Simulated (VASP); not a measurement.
# From one sheet to two: 2H-WSe2 monolayer, part 3 of 6

What are the lattice, gap and band positions of 2H-WSe2 monolayer, and what does a second sheet change?

VASP 6.6.1, plane waves and PAW; the level of theory is named at each step.

So far, gap on the k-mesh (eV): step 2 (relaxing the monolayer) 1.64.

## 5. The slab in a field, field -0.1

Level of this step: optB86b-vdW, no spin polarisation; plane waves and PAW (W, Se) (VASP).

A field across the slab, with the atoms held, gives the electronic response: the dipole changes linearly with the field, and the energy has a linear term from the slab's own dipole and a quadratic one from its polarisability.

File INCAR:

```
SYSTEM = WSe2
PREC = Normal
ENCUT = 350
EDIFF = 1E-06
NELM = 120
ISMEAR = 0
SIGMA = 0.03
LREAL = .FALSE.
ALGO = Fast
GGA = MK
AGGAC = 0
LUSE_VDW = .TRUE.
PARAM1 = 0.1234
PARAM2 = 1
LASPH = .TRUE.
NBANDS = 15
LORBIT = 11
LWAVE = .FALSE.
LCHARG = .FALSE.
KPAR = 4
IDIPOL = 3
LDIPOL = .TRUE.
DIPOL = 0.5 0.5 0.5
EFIELD = -0.1
```

File POSCAR:

```
WSe2
1.0
    3.2926296215      0.0000000000      0.0000000000
   -1.6463148108      2.8515008975      0.0000000000
    0.0000000000      0.0000000000     22.0000000000
W Se
1 2
Direct
    0.3333333333      0.6666666667      0.5000000000
    0.6666666667      0.3333333333      0.4233593982
    0.6666666667      0.3333333333      0.5766406018
```

File KPOINTS:

```
Automatic mesh
0
Gamma
12 12 1
0 0 0
```

Potentials, in the order of the species: W and Se (PBE family, release 64).

Started as:

```console
$ mpirun -np 4 vasp_std
```

Output:

```text
[... set-up lines as in an earlier step ...]
 entering main loop
       N       E                     dE             d eps       ncg     rms          rms(c)
DAV:   1     0.112734924811E+03    0.11273E+03   -0.49144E+03   570   0.641E+02
DAV:   2    -0.542700912795E+01   -0.11816E+03   -0.11131E+03   874   0.150E+02
DAV:   3    -0.171522076190E+02   -0.11725E+02   -0.11644E+02   829   0.571E+01
DAV:   4    -0.173452867436E+02   -0.19308E+00   -0.19216E+00   682   0.920E+00
DAV:   5    -0.173493802822E+02   -0.40935E-02   -0.40915E-02   796   0.119E+00    0.221E+01
RMM:   6    -0.165085831125E+02    0.84080E+00   -0.20574E+00   632   0.749E+00    0.777E+00
RMM:   7    -0.163366301935E+02    0.17195E+00   -0.58732E-01   609   0.480E+00    0.580E+00
RMM:   8    -0.163064558585E+02    0.30174E-01   -0.34011E-01   660   0.335E+00    0.109E+00
RMM:   9    -0.163024612053E+02    0.39947E-02   -0.41134E-02   669   0.183E+00    0.118E+00
RMM:  10    -0.163021531634E+02    0.30804E-03   -0.10395E-02   691   0.446E-01    0.103E+00
RMM:  11    -0.163017335285E+02    0.41963E-03   -0.25977E-03   716   0.273E-01    0.504E-01
RMM:  12    -0.163010088776E+02    0.72465E-03   -0.70310E-04   727   0.130E-01    0.266E-01
RMM:  13    -0.163007121280E+02    0.29675E-03   -0.18915E-04   747   0.591E-02    0.133E-01
RMM:  14    -0.163004451727E+02    0.26696E-03   -0.11957E-04   723   0.602E-02    0.338E-02
RMM:  15    -0.163003462583E+02    0.98914E-04   -0.39758E-05   693   0.373E-02    0.617E-02
RMM:  16    -0.163003505746E+02   -0.43163E-05   -0.29582E-05   658   0.314E-02    0.471E-02
RMM:  17    -0.163003818371E+02   -0.31262E-04   -0.19635E-05   636   0.211E-02    0.280E-02
RMM:  18    -0.163004034643E+02   -0.21627E-04   -0.39638E-06   576   0.846E-03    0.158E-02
RMM:  19    -0.163004215884E+02   -0.18124E-04   -0.46159E-06   596   0.718E-03    0.480E-04
RMM:  20    -0.163004222045E+02   -0.61605E-06   -0.35179E-07   418   0.251E-03
   1 F= -.16300422E+02 E0= -.16300422E+02  d E =-.147703E-12
```

The job ended after 46 s (4 MPI ranks of AMD EPYC 7R43, shared host; peak memory 1.3 GiB).

From OUTCAR (step 5):

```text
   NELECT =      18.0000    total number of electrons

 dipolmoment           0.000000      0.000000     -0.029239 electrons x Angstroem

 E-fermi :  -2.1297

 k-point     1 :       0.0000    0.0000    0.0000
  band No.  band energies     occupation
    ...
      5      -4.5430      2.00000
      6      -4.4831      2.00000
      7      -3.4203      2.00000
      8      -3.4203      2.00000
      9      -2.6793      2.00000
     10       0.7199      0.00000
     11       0.7199      0.00000
     12       0.8609      0.00000
     13       0.8609      0.00000
     14       1.5668      0.00000
    ...

Total vdW correction in eV:      3.0680339

  Total       -0.0043510     -0.0043510     -0.0787591      0.0000000      0.0000000      0.0000000
  in kB       -0.0337492     -0.0337492     -0.6109032      0.0000000      0.0000000      0.0000000
  external PRESSURE =      -0.2261339 kB  Pullay stress =       0.0000000 kB

 POSITION                                       TOTAL-FORCE (eV/Angst)
 -----------------------------------------------------------------------------------
     -0.00000      1.90100     11.00000        -0.000000      0.000000     -0.008746
      1.64631      0.95050      9.31391         0.000000     -0.000000      0.008050
      1.64631      0.95050     12.68609        -0.000000      0.000000      0.000696
 -----------------------------------------------------------------------------------
    total drift:                                0.000004     -0.000002      0.000093

  FREE ENERGIE OF THE ION-ELECTRON SYSTEM (eV)
  ---------------------------------------------------
  free  energy   TOTEN  =       -16.3004222045 eV

  energy  without entropy=      -16.3004222045  energy(sigma->0) =      -16.30042220

Total vdW correction in eV:      3.0680425

 vacuum level on the upper side and lower side of the slab         3.421         2.023

[... 8 parts as in an earlier step ...]

[... 9 further parts left out ...]
```

This step gave:

- electronic cycles: 20
- Fermi energy: -2.130 eV
- dipole moment: 0, 0, -0.02924 e·Å

VASP counts the dipole in electrons times Å, so a positive number points the physical dipole along −c. A positive EFIELD is likewise a physical field along −c.

Energy at zero smearing: -16.30042 eV.

## 6. The slab in a field, field 0.1

Changes to INCAR since step 5:

```diff
@@ -23,2 +23,2 @@
 DIPOL = 0.5 0.5 0.5
-EFIELD = -0.1
+EFIELD = 0.1
```

POSCAR is that of step 5.

KPOINTS is that of step 5.

Started as:

```console
$ mpirun -np 4 vasp_std
```

Output:

```text
[... set-up lines as in an earlier step ...]
 entering main loop
       N       E                     dE             d eps       ncg     rms          rms(c)
DAV:   1     0.112976160333E+03    0.11298E+03   -0.49110E+03   570   0.641E+02
DAV:   2    -0.470024687420E+01   -0.11768E+03   -0.11017E+03   863   0.149E+02
DAV:   3    -0.171121654320E+02   -0.12412E+02   -0.12316E+02   787   0.587E+01
DAV:   4    -0.173446956808E+02   -0.23253E+00   -0.23090E+00   760   0.986E+00
[...]
RMM:  18    -0.163004025870E+02   -0.20998E-04   -0.41332E-06   593   0.848E-03    0.166E-02
RMM:  19    -0.163004216363E+02   -0.19049E-04   -0.47357E-06   600   0.737E-03    0.285E-04
RMM:  20    -0.163004221303E+02   -0.49397E-06   -0.35071E-07   416   0.253E-03
   1 F= -.16300422E+02 E0= -.16300422E+02  d E =-.152623E-12
```

It took 50 s on 4 MPI ranks; peak memory 1.3 GiB; 3.2 min of CPU time.

Parts of OUTCAR (step 6):

```text
  Total       -0.0043573     -0.0043573     -0.0788330      0.0000000     -0.0000000     -0.0000000
  in kB       -0.0337976     -0.0337976     -0.6114760      0.0000000     -0.0000000     -0.0000000
  external PRESSURE =      -0.2263571 kB  Pullay stress =       0.0000000 kB

 POSITION                                       TOTAL-FORCE (eV/Angst)
 -----------------------------------------------------------------------------------
     -0.00000      1.90100     11.00000         0.000000      0.000000      0.008745
      1.64631      0.95050      9.31391         0.000000     -0.000000     -0.000682
      1.64631      0.95050     12.68609        -0.000000      0.000000     -0.008062
 -----------------------------------------------------------------------------------
    total drift:                                0.000004     -0.000002     -0.000088

  FREE ENERGIE OF THE ION-ELECTRON SYSTEM (eV)
  ---------------------------------------------------
  free  energy   TOTEN  =       -16.3004221303 eV

  energy  without entropy=      -16.3004221303  energy(sigma->0) =      -16.30042213

[... 2 parts as in an earlier step ...]

[... 1 further part left out ...]
[key lines of the parts left out:]
E-fermi :  -2.1298
```

This step gave:

```yaml
dipole_moment: 0, 0, 0.02923 e·Å
```

Energy at zero smearing: -16.30042 eV.

## 7. With spin-orbit coupling

This step: optB86b-vdW, spin-orbit coupling, no spin polarisation; plane waves and PAW (W, Se) (VASP 6.6.1).

For heavy elements spin-orbit coupling shifts the highest filled levels.

Changes to INCAR since step 6:

```diff
@@ -15,4 +15,8 @@
 LASPH = .TRUE.
-NBANDS = 15
-LORBIT = 11
+LNONCOLLINEAR = .TRUE.
+MAGMOM = 0 0 0 0 0 0 0 0 0
+NBANDS = 30
+GGA_COMPAT = .FALSE.
+LSORBIT = .TRUE.
+LMAXMIX = 4
 LWAVE = .FALSE.
@@ -23,2 +27 @@
 DIPOL = 0.5 0.5 0.5
-EFIELD = 0.1
```

POSCAR is that of step 6.

KPOINTS is that of step 6.

File KPOINTS_OPT:

```
Line mode
14
Line-mode
Reciprocal
  0.00000000   0.00000000   0.00000000 GAMMA
  0.50000000   0.00000000   0.00000000 M

  0.50000000   0.00000000   0.00000000 M
  0.33333333   0.33333333   0.00000000 K

  0.33333333   0.33333333   0.00000000 K
  0.00000000   0.00000000   0.00000000 GAMMA
```

Started as:

```console
$ mpirun -np 4 vasp_ncl
```

Output:

```text
[... set-up lines as in an earlier step ...]
 entering main loop
       N       E                     dE             d eps       ncg     rms          rms(c)
DAV:   1     0.113950155290E+03    0.11395E+03   -0.48405E+03  1868   0.647E+02
DAV:   2    -0.237949663762E+01   -0.11633E+03   -0.10917E+03  2830   0.154E+02
DAV:   3    -0.171825170436E+02   -0.14803E+02   -0.14669E+02  2514   0.626E+01
DAV:   4    -0.175141456749E+02   -0.33163E+00   -0.32989E+00  2476   0.113E+01
DAV:   5    -0.175202782196E+02   -0.61325E-02   -0.61255E-02  2392   0.142E+00    0.223E+01
RMM:   6    -0.167077864997E+02    0.81249E+00   -0.19968E+00  2042   0.740E+00    0.810E+00
RMM:   7    -0.165374184773E+02    0.17037E+00   -0.55621E-01  1964   0.472E+00    0.611E+00
RMM:   8    -0.165081830533E+02    0.29235E-01   -0.26730E-01  2181   0.297E+00    0.688E-01
RMM:   9    -0.165104575581E+02   -0.22745E-02   -0.53376E-02  2367   0.153E+00    0.675E-01
RMM:  10    -0.165094930894E+02    0.96447E-03   -0.79307E-03  2373   0.476E-01    0.377E-01
RMM:  11    -0.165071216010E+02    0.23715E-02   -0.18927E-02  2218   0.779E-01    0.853E-01
RMM:  12    -0.165059613775E+02    0.11602E-02   -0.15793E-03  2168   0.380E-01    0.323E-01
RMM:  13    -0.165056610406E+02    0.30034E-03   -0.44231E-04  2303   0.108E-01    0.221E-01
RMM:  14    -0.165048830158E+02    0.77802E-03   -0.41411E-04  2467   0.823E-02    0.126E-01
RMM:  15    -0.165047740983E+02    0.10892E-03   -0.67764E-05  2417   0.379E-02    0.650E-02
RMM:  16    -0.165046549602E+02    0.11914E-03   -0.34077E-05  2348   0.276E-02    0.253E-02
RMM:  17    -0.165044736599E+02    0.18130E-03   -0.16950E-04  2759   0.584E-02    0.585E-02
RMM:  18    -0.165045136588E+02   -0.39999E-04   -0.72251E-06  2180   0.189E-02    0.402E-02
RMM:  19    -0.165045817286E+02   -0.68070E-04   -0.11948E-05  2494   0.159E-02    0.250E-02
RMM:  20    -0.165045939771E+02   -0.12248E-04   -0.61569E-06  2338   0.113E-02    0.113E-02
RMM:  21    -0.165045950934E+02   -0.11163E-05   -0.45827E-07  1637   0.437E-03    0.851E-03
RMM:  22    -0.165045960514E+02   -0.95806E-06   -0.40753E-07  1542   0.390E-03
   1 F= -.16504596E+02 E0= -.16504596E+02  d E =-.445935E-14  mag=     0.0000     0.0000    -0.0000
 Start KPOINTS_OPT (optional k-point list driver)
k-point batch [1-31\42]
       N       E                     dE             ncg
DAV:   1    -0.145030045115E+03   -0.12999E+05     1868
DAV:   2    -0.374691340720E+04   -0.36019E+04     2836
DAV:   3    -0.419443163894E+04   -0.44752E+03     2466
DAV:   4    -0.420521360993E+04   -0.10782E+02     2480
DAV:   5    -0.420543927832E+04   -0.22567E+00     2444
DAV:   6    -0.420544439584E+04   -0.51175E-02     2380
DAV:   7    -0.420544459479E+04   -0.19895E-03     2472
DAV:   8    -0.420544459974E+04   -0.49419E-05     2130
DAV:   9    -0.420544460002E+04   -0.28471E-06     1744
k-point batch [32-42\42]
       N       E                     dE             ncg
DAV:   1     0.109322403801E+05   -0.23550E+04      676
DAV:   2     0.981856196476E+04   -0.11137E+04      976
DAV:   3     0.965462584014E+04   -0.16394E+03      896
DAV:   4     0.965021998187E+04   -0.44059E+01      892
DAV:   5     0.965011377895E+04   -0.10620E+00      842
DAV:   6     0.965011072065E+04   -0.30583E-02      864
DAV:   7     0.965011060196E+04   -0.11869E-03      892
DAV:   8     0.965011059748E+04   -0.44835E-05      832
DAV:   9     0.965011059737E+04   -0.10346E-06      650
```

Elapsed: 3.2 min, on 4 MPI ranks; peak memory 2.4 GiB.

OUTCAR, selected parts (step 7):

```text
   k-points           NKPTS =     31   k-points in BZ     NKDIM =     31   number of bands    NBANDS=     30

   NELECT =      18.0000    total number of electrons

 dipolmoment           0.000000      0.000000     -0.000000 electrons x Angstroem

 E-fermi :  -1.8777

 k-point     1 :       0.0000    0.0000    0.0000
  band No.  band energies     occupation
    ...
     14      -3.6478      1.00000
     15      -3.2375      1.00000
     16      -3.2375      1.00000
     17      -2.5906      1.00000
     18      -2.5906      1.00000
     19       0.5485      0.00000
     20       0.5485      0.00000
     21       0.7929      0.00000
     22       0.7929      0.00000
     23       0.8358      0.00000
    ...

Total vdW correction in eV:      3.0694102

  Total       -0.0026987     -0.0026987     -0.0518402      0.0000000     -0.0000000      0.0000000
  in kB       -0.0209324     -0.0209324     -0.4021038      0.0000000     -0.0000000      0.0000000
  external PRESSURE =      -0.1479895 kB  Pullay stress =       0.0000000 kB

 POSITION                                       TOTAL-FORCE (eV/Angst)
 -----------------------------------------------------------------------------------
     -0.00000      1.90100     11.00000         0.000000      0.000000      0.000000
      1.64631      0.95050      9.31391        -0.000000      0.000000     -0.005099
      1.64631      0.95050     12.68609        -0.000000      0.000000      0.005099
 -----------------------------------------------------------------------------------
    total drift:                                0.000002     -0.000001     -0.000000

  FREE ENERGIE OF THE ION-ELECTRON SYSTEM (eV)
  ---------------------------------------------------
  free  energy   TOTEN  =       -16.5045960514 eV

  energy  without entropy=      -16.5045960514  energy(sigma->0) =      -16.50459605

Total vdW correction in eV:      3.0694391

 vacuum level on the upper side and lower side of the slab         2.844         2.844

 Spin-Orbit-Coupling matrix elements
 Ion:    1  E_soc:     -0.3294717
 Ion:    2  E_soc:     -0.0433210
 Ion:    3  E_soc:     -0.0433210

[... 6 parts as in an earlier step ...]

[... 9 further parts left out ...]
```

Numbers from this step:

```
electronic cycles                 : 22
free energy (TOTEN)               : -16.50 eV
Fermi energy                      : -1.878 eV
least gap on mesh and path        : 1.279 eV
least direct gap on mesh and path : 1.345 eV
dipole moment                     : 0, 0, 0 e·Å
```

On-site spin-orbit energy by atom:

```tsv
atom	on-site spin-orbit energy (eV)
W1	-0.329
Se2	-0.043
Se3	-0.043
```

Electronic bands along the path, in eV, zero at the valence-band top; v1 is the highest filled band, c1 the lowest empty one:

```tsv
point	v4	v3	v2	v1	c1	c2	c3	c4
Γ	-1.21	-1.21	-0.57	-0.57	2.57	2.57	2.82	2.82
0.46 of the way	-1.71	-1.71	-1.05	-1.05	1.62	1.62	2.22	2.22
M	-1.30	-1.30	-0.98	-0.98	2.07	2.07	2.56	2.56
0.46 of the way	-2.38	-2.35	-0.80	-0.45	1.87	2.06	2.47	2.91
K	-2.64	-2.56	-0.46	0.00	1.34	1.39	2.54	2.54
0.54 of the way	-1.60	-1.37	-1.11	-0.90	1.36	1.50	2.10	2.12
Γ	-1.21	-1.21	-0.57	-0.57	2.57	2.57	2.82	2.82
```

On this path the gap is indirect, 1.28 eV, with the valence top at K and the conduction bottom between K and Γ. The least direct gap is 1.34 eV.

(Part 3 of 6 ends here.)

[Lines on the potential files, build, host, timing and source positions are cut from VASP's logs without a mark.]

[Logs are printed without paths, hosts, clocks, repeated set-up lines and the standing remarks that a program may print on its own settings, such as how far it seeks lower states.]

[Hosts, paths, dates, database ids (printed as entryN), source tags and the programs' standing remarks are cut or masked in the printed files.]

[Runs that stopped without an error message from VASP are left out.]

[In band tables of VASP the shares of atoms and orbitals are scaled to a sum of 1 inside the atoms' spheres.]
